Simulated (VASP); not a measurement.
A convergence study with VASP on Cs (bcc): one setting is varied, all else stays as given below, so the limit is that of these other settings. The cell's lengths are 1 % over those of the tabulated start, which need not be the equilibrium lengths of this functional.

```yaml
crystal:
  lattice:
    - [-3.08050, 3.08050, 3.08050]
    - [3.08050, -3.08050, 3.08050]
    - [3.08050, 3.08050, -3.08050]
  atoms:
    - { symbol: Cs, position: [0.00000, 0.00000, 0.00000] }
```

Method: PBE GGA, VASP's PBE PAW potentials (set 64) (plane waves; VASP 6.6.1). The tightest run used: 1000 eV cut-off, 10×10×10 Γ-centred mesh, first-order Methfessel-Paxton smearing of 0.10 eV, potentials Cs_sv.

The reference is ENCUT = 1000, which took about 80 core-seconds. Costs are core time on shared hosts, one run each; read them as rough ratios.

Task: Of the settings ENCUT = 150; ENCUT = 200; ENCUT = 250; ENCUT = 300; ENCUT = 350; ENCUT = 400; ENCUT = 450; ENCUT = 500; ENCUT = 550; ENCUT = 600; ENCUT = 650; ENCUT = 700; ENCUT = 750; ENCUT = 800; ENCUT = 850; ENCUT = 1000, which is the lowest that keeps the difference from the reference in the stress, largest component (GPa) within 0.1 from there on, and what does it cost?

Result: ENCUT = 250; its cost over the reference is about 1/9.
```tsv
setting	difference in the stress, largest component (GPa)	cost over the reference
ENCUT = 150	1.74	about 1/10
ENCUT = 200	0.19	about 1/9
ENCUT = 250	0.03	about 1/9
ENCUT = 300	0.02	about 1/7
ENCUT = 350	0.02	about 1/4
ENCUT = 400	0.01	about 1/4
ENCUT = 450	0.00	about 1/3
ENCUT = 500	0.00	about 1/3
ENCUT = 550	0.00	about 1/3
ENCUT = 600	0.00	within a factor of 2
ENCUT = 650	0.00	within a factor of 2
ENCUT = 700	0.00	within a factor of 2
ENCUT = 750	0.00	within a factor of 2
ENCUT = 800	0.00	within a factor of 2
ENCUT = 850	0.00	within a factor of 2
ENCUT = 1000	0.00	reference
```

Left out are rungs that failed or repeat a setting and relaxations that didn't move; long series are thinned to 24 rows.

The compound is Cs in the bcc structure. The cell was not relaxed at this level.
